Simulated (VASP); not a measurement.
Data:

```xyz
6
Lattice="4.5072 0.0000 0.0000 0.0000 4.5072 0.0000 0.0000 0.0000 3.0444" Properties=species:S:1:pos:R:3 pbc="T T T"
V      0.0000     0.0000     0.0000
V      2.2536     2.2536     1.5222
O      1.3505     1.3505     0.0000
O      3.1567     3.1567     0.0000
O      0.9031     3.6041     1.5222
O      3.6041     0.9031     1.5222
```

Calculation: PBE GGA, VASP's PBE PAW potentials (set 64) (plane waves; VASP). Settings: 400 eV cut-off, 6×6×9 Γ-centred mesh, Gaussian smearing of 0.10 eV, potentials V_sv O.

At this cut-off the stress carries a Pulay error, which pulls relaxed volumes low. The run has a spin-polarised start. Other spin orders were not tried in this run.

What does the run give for the cell moment, energy per atom (σ→0), pressure, band gap (on the k-mesh) with the smallest direct gap where there is one?

* **band gap (on the k-mesh)**: none (metal, semimetal or under 0.01 eV)
* **cell moment**: 2.00 μB
* **energy per atom (σ→0)**: -8.624 eV/atom
* **pressure**: -15.24 GPa

Give the moment on each site (PAW-sphere projection).

```csv
site,moment (μB)
V1,1.08
V2,1.08
O3,-0.07
O4,-0.07
O5,-0.07
O6,-0.07
```

The structure comes from a computed database's VO2 entry (rutile type, P4₂/mnm); how it stands against other phases isn't given here. The cell was not relaxed at this level.
